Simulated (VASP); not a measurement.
Calculation: PBE GGA, VASP's PBE PAW potentials (set 64) (plane waves; VASP).

VASP ran on this input.

KPOINTS:
```
Automatic mesh
0
G
  6 6 6
```

POSCAR:
```
TlCl
1
    3.8664930000     0.0000000000     0.0000000000
    0.0000000000     3.8500220000     0.0000000000
    0.0000000000     0.0000000000     3.8046930000
Tl Cl
1 1
Direct
  0.0000000000   0.0000000000   0.0000000000
  0.5255200000   0.5000000000   0.5000000000
```

**INCAR**
```
ALGO=Normal
EDIFF=1E-6
ENCUT=400
GGA=PE
ISIF=2
ISMEAR=0
LASPH=.TRUE.
LCHARG=.FALSE.
LMAXMIX=4
LREAL=.FALSE.
LWAVE=.FALSE.
NELM=100
PREC=Accurate
SIGMA=0.05
SYSTEM=TlCl
```

POTCAR, in this order: Tl_d Cl (PBE.64 set). Program: vasp_std.

The run wrote:

**OSZICAR**
```
       N       E                     dE             d eps       ncg     rms          rms(c)
DAV:   1     0.840949251203E+02    0.84095E+02   -0.88319E+03  1912   0.101E+03
DAV:   2    -0.313671555878E+01   -0.87232E+02   -0.84994E+02  2236   0.226E+02
DAV:   3    -0.639061267600E+01   -0.32539E+01   -0.32492E+01  1960   0.408E+01
DAV:   4    -0.641456178922E+01   -0.23949E-01   -0.23948E-01  2200   0.421E+00
DAV:   5    -0.641488883292E+01   -0.32704E-03   -0.32704E-03  2080   0.466E-01    0.322E+00
DAV:   6    -0.603230789563E+01    0.38258E+00   -0.76500E-01  2080   0.516E+00    0.210E+00
DAV:   7    -0.600550583669E+01    0.26802E-01   -0.15142E-01  1864   0.205E+00    0.127E+00
DAV:   8    -0.600484397442E+01    0.66186E-03   -0.21703E-02  1972   0.115E+00    0.200E-01
DAV:   9    -0.600446110693E+01    0.38287E-03   -0.20425E-03  2164   0.268E-01    0.989E-02
DAV:  10    -0.600466109962E+01   -0.19999E-03   -0.51011E-04  1852   0.134E-01    0.304E-02
DAV:  11    -0.600465539110E+01    0.57085E-05   -0.27369E-05  2158   0.408E-02    0.957E-03
DAV:  12    -0.600465578959E+01   -0.39849E-06   -0.34972E-06  1826   0.148E-02
   1 F= -.60046558E+01 E0= -.60046558E+01  d E =-.957912E-15
```

**OUTCAR**
```
------------------------ aborting loop because EDIFF is reached ----------------------------------------
  FORCE on cell =-STRESS in cart. coord.  units (eV):
  Direction    XX          YY          ZZ          XY          YZ          ZX
  --------------------------------------------------------------------------------------
  Total        0.3366132      0.3701890      0.4842847      0.0000000      0.0000000      0.0000000
  in kB        9.5222952     10.4721055     13.6997079      0.0000000      0.0000000      0.0000000
  external PRESSURE =      11.2313695 kB  Pullay stress =       0.0000000 kB
  volume of cell :       56.64
      direct lattice vectors                 reciprocal lattice vectors
     3.866493000  0.000000000  0.000000000     0.258632306  0.000000000  0.000000000
     0.000000000  3.850022000  0.000000000     0.000000000  0.259738776  0.000000000
     0.000000000  0.000000000  3.804693000     0.000000000  0.000000000  0.262833296
  FREE ENERGIE OF THE ION-ELECTRON SYSTEM (eV)
  ---------------------------------------------------
  free  energy   TOTEN  =        -6.0046557896 eV

  energy  without entropy=       -6.0046557896  energy(sigma->0) =       -6.00465579
```
(Selected blocks of OUTCAR.)

The compound is TlCl in the CsCl type structure. The cell was not relaxed at this level, atoms are displaced from their ideal sites.
